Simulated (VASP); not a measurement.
# RbCuF3 (perovskite prototype) (P4/mmm) in VASP: single point with PBE+U

Aim: the single point of RbCuF3 (perovskite prototype) with PBE+U.

Program: VASP 6.6.1. These are calculated values, not measurements. Logs are shortened: lines on timing, memory, paths and dates and some standing lists are left out, and cuts for length are marked.

## (1) The cell of the first run

Symmetry: P4/mmm, No. 123, tetragonal system. Conventional cell: a = 4.289 Å, b = 4.289 Å, c = 3.949 Å, α = 90.00°, β = 90.00°, γ = 90.00°. Within 3.8 Å of Rb (site symmetry 4/mmm) lie 12 F at 2.92 to 3.03 Å and 8 Cu at 3.62 Å. Within 2.6 Å of Cu (site symmetry 4/mmm) lie 6 F at 1.97 to 2.14 Å. F (site symmetry 4/mmm) has 2 Cu at 1.97 Å within 2.6 Å. Within 2.8 Å of F (site symmetry mmm) lie 2 Cu at 2.14 Å.

## (2) Single point, PBE+U, collinear spin, ferromagnetic start

The input, INCAR:

```
SYSTEM = RbCuF3
  PREC = Accurate
  ENCUT = 520
  EDIFF = 1E-6
  ISMEAR = -1
  SIGMA = 0.05
  LREAL = .False.
  LASPH = .True.
  NELM = 150
  ALGO = Normal
  ISIF = 2
  LWAVE = .False.
  LCHARG = .False.
  ISPIN = 2
  MAGMOM = 0 1 0 0 0
  LORBIT = 11
  LMAXMIX = 4
  LDAU = .True.
  LDAUTYPE = 2
  LDAUL = -1 2 -1
  LDAUU = 0 3.9 0
  LDAUJ = 0 0 0
  LDAUPRINT = 1
  GGA = PE
  NBANDS = 32
```

The input, KPOINTS:

```
Automatic mesh
0
Gamma
  6 6 6
  0 0 0
```

The input, POSCAR:

```
RbCuF3
1.0
    3.9487316030      0.0000000000      0.0000000000
    0.0000000000      4.2892054484      0.0000000000
    0.0000000000      0.0000000000      4.2892054484
Rb Cu F
1 1 3
Direct
    0.5000000000      0.5000000000      0.5000000000
    0.0000000000      0.0000000000      0.0000000000
    0.5000000000      0.0000000000      0.0000000000
    0.0000000000      0.5000000000      0.0000000000
    0.0000000000      0.0000000000      0.5000000000
```

Potentials or basis: VASP PAW PBE potentials, release 64 (Rb_sv, Cu, F).

Command:

```
> cat potpaw_PBE.64/Rb_sv/POTCAR potpaw_PBE.64/Cu/POTCAR potpaw_PBE.64/F/POTCAR > POTCAR
> mpirun -np 1 vasp_std > vasp.out
```

OUTCAR:

```text
SYSTEM = RbCuF3
   PREC = Accurate
   ENCUT = 520
   EDIFF = 1E-6
   ISMEAR = -1
   LREAL = .False.
   LASPH = .True.
   NELM = 150
   ISIF = 2
   ISPIN = 2
   LORBIT = 11
   GGA = PE

 ion  position               nearest neighbor table
   1  0.500  0.500  0.500-   4 2.92   5 2.92   4 2.92   5 2.92   4 2.92   5 2.92   4 2.92   5 2.92
                             3 3.03   3 3.03   3 3.03   3 3.03   2 3.62   2 3.62   2 3.62   2 3.62
   2  0.000  0.000  0.000-   3 1.97   3 1.97   5 2.14   5 2.14   4 2.14   4 2.14   1 3.62   1 3.62
                             1 3.62   1 3.62   1 3.62   1 3.62   1 3.62   1 3.62
   3  0.500  0.000  0.000-   2 1.97   2 1.97   1 3.03   1 3.03   1 3.03   1 3.03
   4  0.000  0.500  0.000-   2 2.14   2 2.14   1 2.92   1 2.92   1 2.92   1 2.92
   5  0.000  0.000  0.500-   2 2.14   2 2.14   1 2.92   1 2.92   1 2.92   1 2.92

  LATTYP: Found a simple tetragonal cell.
 ALAT       =     4.2892054484
 C/A-ratio  =     0.9206207654

  Lattice vectors:

 A1 = (   0.0000000000,   4.2892054484,   0.0000000000)
 A2 = (   0.0000000000,   0.0000000000,   4.2892054484)
 A3 = (   3.9487316030,   0.0000000000,   0.0000000000)

Analysis of symmetry for initial positions (statically):
=====================================================================
 Subroutine PRICEL returns:
 Original cell was already a primitive cell.

 Routine SETGRP: Setting up the symmetry group for a
 simple tetragonal supercell.

 Subroutine GETGRP returns: Found 16 space group operations
 (whereof 16 operations were pure point group operations)
 out of a pool of 16 trial point group operations.

The static configuration has the point symmetry D_4h.

Analysis of symmetry for dynamics (positions and initial velocities):
=====================================================================
 Subroutine PRICEL returns:
 Original cell was already a primitive cell.

 Routine SETGRP: Setting up the symmetry group for a
 simple tetragonal supercell.

 Subroutine GETGRP returns: Found 16 space group operations
 (whereof 16 operations were pure point group operations)
 out of a pool of 16 trial point group operations.

The dynamic configuration has the point symmetry D_4h.

Analysis of structural, dynamic, and magnetic symmetry:
=====================================================================
 Subroutine PRICEL returns:
 Original cell was already a primitive cell.

 Routine SETGRP: Setting up the symmetry group for a
 simple tetragonal supercell.

 Subroutine GETGRP returns: Found 16 space group operations
 (whereof 16 operations were pure point group operations)
 out of a pool of 16 trial point group operations.

The overall configuration has the point symmetry D_4h.

 Subroutine INISYM returns: Found 16 space group operations
 (whereof 16 operations are pure point group operations),
 and found     1 'primitive' translations

----------------------------------------------------------------------------------------

                                     Primitive cell

  volume of cell :      72.6459

  direct lattice vectors                    reciprocal lattice vectors
     3.948731603  0.000000000  0.000000000     0.253245878  0.000000000  0.000000000
     0.000000000  4.289205448  0.000000000     0.000000000  0.233143414  0.000000000
     0.000000000  0.000000000  4.289205448     0.000000000  0.000000000  0.233143414

  length of vectors
     3.948731603  4.289205448  4.289205448     0.253245878  0.233143414  0.233143414

  position of ions in fractional coordinates (direct lattice)
     0.500000000  0.500000000  0.500000000
     0.000000000  0.000000000  0.000000000
     0.500000000  0.000000000  0.000000000
     0.000000000  0.500000000  0.000000000
     0.000000000  0.000000000  0.500000000

  ion indices of the primitive-cell ions
   primitive index   ion index
                 1           1
                 2           2
[... 84 lines left out ...]
   TEBEG  =    0.0;   TEEND  =   0.0 temperature during run
   PSTRESS=    0.0 pullay stress
   NELECT =      41.0000    total number of electrons
   NUPDOWN=      -1.0000    fix difference up-down
   EMIN   =  10.00;   EMAX   =-10.00  energy-range for DOS
   EFERMI =   0.00;   METHOD = LEGACY
   ISMEAR =    -1;   SIGMA  =   0.05  broadening in eV -4-tet -1-fermi 0-gaus
   EFERMI_NEDOS =   21; number of points for ismear=-14 and -15
   IALGO  =     38    algorithm
   IMIX   =      4    mixing-type and parameters
     AMIX     =   0.40;   BMIX     =  1.00
     AMIX_MAG =   1.60;   BMIX_MAG =  1.00
  volume/ion in A,a.u.               =      14.53        98.05
  Fermi-wavevector in a.u.,A,eV,Ry     =   1.352900  2.556610 24.903264  1.830338
  Thomas-Fermi vector in A             =   2.480200
   LORBIT       =     11    0 simple, 1 ext, 2 COOP (PROOUT), +10 PAW based schemes
 LDA+U is selected, type is set to LDAUTYPE =  2
   angular momentum for each species LDAUL =    -1    2   -1
   U (eV)           for each species LDAUU =   0.0  3.9  0.0
   J (eV)           for each species LDAUJ =   0.0  0.0  0.0
   GGA     = PE    functional components
   LHFCALC =     F    Hartree Fock is set to
   AEXX    =    0.0000 exact exchange contribution
   IVDW    =     0    specifies the selected vdW correction
   LEPSILON=     F    determine dielectric tensor
   LRPA    =     F    only Hartree local field effects (RPA)
 spin polarized calculation
  energy-cutoff  :      520.00
  volume of cell :       72.65
 maximum number of plane-waves:      1984
 NGX is ok and might be reduce to    30
   NGX = 15   NGY = 15   NGZ = 15

atom =   2  type =  2  l = 2

 onsite density matrix

spin component  1

  0.9785 -0.0000 -0.0000  0.0000 -0.0000
 -0.0000  0.9747 -0.0000  0.0000  0.0000
 -0.0000 -0.0000  0.9977  0.0000 -0.0058
  0.0000  0.0000  0.0000  0.9785 -0.0000
 -0.0000  0.0000 -0.0058 -0.0000  1.0043

spin component  2

  0.9776 -0.0000  0.0000 -0.0000  0.0000
 -0.0000  0.9730  0.0000 -0.0000  0.0000
  0.0000  0.0000  0.7866 -0.0000  0.3484
 -0.0000 -0.0000 -0.0000  0.9776 -0.0000
  0.0000  0.0000  0.3484 -0.0000  0.3843

 occupancies and eigenvectors

  o =  0.1832  v =  0.0000  0.0000  0.0000  0.0000  0.0000  0.0000 -0.0000 -0.5000 -0.0000  0.8660      0.0000  0.0000  0.0000  0.0000  0.0000  0.0000  0.0000  0.0000  0.0000  0.0000
  o =  0.9730  v =  0.0000  0.0000  0.0000  0.0000  0.0000  0.0000  1.0000  0.0000 -0.0000  0.0000      0.0000  0.0000  0.0000  0.0000  0.0000  0.0000  0.0000  0.0000  0.0000  0.0000
  o =  0.9747  v =  0.0000  1.0000  0.0000  0.0000  0.0000  0.0000  0.0000  0.0000  0.0000  0.0000      0.0000  0.0000  0.0000  0.0000  0.0000  0.0000  0.0000  0.0000  0.0000  0.0000
  o =  0.9776  v =  0.0000  0.0000  0.0000  0.0000  0.0000  0.0000 -0.0000  0.0000 -1.0000  0.0000      0.0000  0.0000  0.0000  0.0000  0.0000  0.0000  0.0000  0.0000  0.0000  0.0000
  o =  0.9776  v =  0.0000  0.0000  0.0000  0.0000  0.0000  1.0000  0.0000  0.0000  0.0000  0.0000      0.0000  0.0000  0.0000  0.0000  0.0000  0.0000  0.0000  0.0000  0.0000  0.0000
  o =  0.9785  v =  1.0000  0.0000  0.0000  0.0000  0.0000  0.0000  0.0000  0.0000  0.0000  0.0000      0.0000  0.0000  0.0000  0.0000  0.0000  0.0000  0.0000  0.0000  0.0000  0.0000
  o =  0.9785  v =  0.0000  0.0000  0.0000 -1.0000  0.0000  0.0000  0.0000  0.0000  0.0000  0.0000      0.0000  0.0000  0.0000  0.0000  0.0000  0.0000  0.0000  0.0000  0.0000  0.0000
  o =  0.9878  v =  0.0000  0.0000  0.0000  0.0000  0.0000  0.0000  0.0000 -0.8660 -0.0000 -0.5000      0.0000  0.0000  0.0000  0.0000  0.0000  0.0000  0.0000  0.0000  0.0000  0.0000
  o =  0.9943  v =  0.0000 -0.0000  0.8660  0.0000  0.5000  0.0000  0.0000  0.0000  0.0000  0.0000      0.0000  0.0000  0.0000  0.0000  0.0000  0.0000  0.0000  0.0000  0.0000  0.0000
  o =  1.0077  v =  0.0000 -0.0000 -0.5000 -0.0000  0.8660  0.0000  0.0000  0.0000  0.0000  0.0000      0.0000  0.0000  0.0000  0.0000  0.0000  0.0000  0.0000  0.0000  0.0000  0.0000

 number of electron      40.9999979 magnetization       1.0000011

 Free energy of the ion-electron system (eV)
  ---------------------------------------------------
  ext. energy  EPLUGINS =         0.00000000
  ---------------------------------------------------
  free energy    TOTEN  =       -19.34272479 eV

  energy without entropy =      -19.34238462  energy(sigma->0) =      -19.34255470

 E-fermi :   0.1700     XC(G=0):  -9.7173

 val. band max:       -0.0117231685   @ k =   0.5000   0.5000   0.5000
 cond. band min:       0.2959974134   @ k =   0.0000   0.0000   0.0000
 fundamental gap:      0.3077205819
 Fermi energy:         0.1700317706

 spin component 1

 k-point     1 :       0.0000    0.0000    0.0000
  band No.  band energies     occupation
      1     -23.6607      1.00000
      2     -22.0619      1.00000
      3     -20.8333      1.00000
      4     -20.6742      1.00000
      5      -7.8232      1.00000
      6      -7.8232      1.00000
[... 1673 lines left out ...]
     31      14.3585      0.00000
     32      15.0545      0.00000

 [... further k-points ...]
[... 5 lines left out ...]
  --------------------------------------------------------------------------------------
  -------------------------------------------------------------------------------------
  Total       -0.3442354     -0.3796724     -0.3796724      0.0000000      0.0000000     -0.0000000
  in kB       -7.5919757     -8.3735255     -8.3735255      0.0000000      0.0000000     -0.0000000
  external PRESSURE =      -8.1130089 kB  Pullay stress =       0.0000000 kB

 VOLUME and BASIS-vectors are now :
 -----------------------------------------------------------------------------
  energy-cutoff  :      520.00
  volume of cell :       72.65
      direct lattice vectors                 reciprocal lattice vectors
     3.948731603  0.000000000  0.000000000     0.253245878  0.000000000  0.000000000
     0.000000000  4.289205448  0.000000000     0.000000000  0.233143414  0.000000000
     0.000000000  0.000000000  4.289205448     0.000000000  0.000000000  0.233143414

 POSITION                                       TOTAL-FORCE (eV/Angst)
 -----------------------------------------------------------------------------------
      1.97437      2.14460      2.14460         0.000000      0.000000      0.000000
      0.00000      0.00000      0.00000         0.000000      0.000000      0.000000
      1.97437      0.00000      0.00000         0.000000      0.000000      0.000000
      0.00000      2.14460      0.00000         0.000000      0.000000      0.000000
      0.00000      0.00000      2.14460         0.000000      0.000000      0.000000
 -----------------------------------------------------------------------------------
    total drift:                                0.000000     -0.000000      0.000000

  FREE ENERGIE OF THE ION-ELECTRON SYSTEM (eV)
  ---------------------------------------------------
  free  energy   TOTEN  =       -19.3427247907 eV

  energy  without entropy=      -19.3423846168  energy(sigma->0) =      -19.34255470

 total charge

# of ion       s       p       d       tot
------------------------------------------
    1        1.939   5.364   0.024   7.327
    2        0.254   0.269   9.016   9.539
    3        1.731   4.359   0.000   6.090
    4        1.734   4.340   0.000   6.073
    5        1.734   4.340   0.000   6.073
--------------------------------------------------
tot          7.391  18.672   9.040  35.103

 magnetization (x)

# of ion       s       p       d       tot
------------------------------------------
    1       -0.000  -0.000  -0.000  -0.000
    2        0.006   0.006   0.835   0.846
    3        0.005   0.073   0.000   0.078
    4        0.001   0.034   0.000   0.035
    5        0.001   0.034   0.000   0.035
--------------------------------------------------
tot          0.012   0.147   0.834   0.994
```

Wall time 4.5 min (1 thread of Intel Xeon 8259CL, shared host); peak memory 0.29 GiB.

What came out:

| Item | Value |
| --- | --- |
| Free energy | -19.3427 eV |
| Pressure | -0.8 GPa |
| Band gap on the k mesh | 0.31 eV, indirect (least direct gap 0.64 eV) |
| Net moment | 1.00 μB per cell |
| Site moments | Rb -0.00; Cu +0.85; F +0.08, +0.04 μB |
| Valence electrons inside the program's atomic spheres | Rb 7.33; Cu 9.54; F 6.09, 6.07 |

Levels at points of the mesh, in eV from the valence-band top:
Spin up:
```csv
k point,band 18,band 19,band 20,band 21,band 22,band 23,band 24,band 25
"(0.00, 0.00, 0.00)",-1.81,-1.68,-1.66,-1.66,3.89,8.19,8.53,9.78
"(0.50, 0.00, 0.00)",-2.23,-2.10,-1.88,-1.88,6.78,8.27,9.76,10.84
"(0.00, 0.50, 0.00)",-1.93,-1.79,-1.63,-1.56,6.33,7.98,9.15,10.51
"(0.50, 0.50, 0.00)",-1.83,-1.79,-1.66,-0.85,7.69,10.04,10.17,10.42
"(0.00, 0.50, 0.50)",-1.81,-1.81,-1.46,-0.40,7.35,9.66,10.04,10.04
"(0.50, 0.50, 0.50)",-1.52,-1.43,-1.11,-0.40,8.06,8.06,8.13,9.74
```
Spin down:
```
           k point  band 16  band 17  band 18  band 19  band 20  band 21  band 22  band 23  band 24  band 25
(0.00, 0.00, 0.00)    -2.29    -1.78    -1.63    -1.61    -1.61     0.31     4.02     8.20     8.53     9.89
(0.50, 0.00, 0.00)    -2.07    -2.04    -2.04    -1.82    -1.82     1.00     7.18     8.30     9.77    10.87
(0.00, 0.50, 0.00)    -2.15    -1.88    -1.62    -1.56    -1.41     0.61     6.52     8.00     9.16    10.54
(0.50, 0.50, 0.00)    -1.82    -1.80    -1.62    -1.61    -1.59     1.86     7.91    10.05    10.22    10.50
(0.00, 0.50, 0.50)    -1.73    -1.73    -1.71    -1.43     0.00     0.64     7.53     9.67    10.08    10.08
(0.50, 0.50, 0.50)    -1.48    -1.48    -1.39    -1.37     0.00     2.13     8.08     8.08     8.17     9.98
```

Eigenvalues of the final occupation matrices:
```csv
site,spin,trace,eigenvalues
site 2 d,1,4.93,0.97 0.98 0.98 0.99 1.01
site 2 d,2,4.10,0.18 0.97 0.98 0.98 0.99
```

Caveat: a cell with one magnetic atom can't hold antiferromagnetic order, which such compounds often take. A k mesh can miss the band edges.
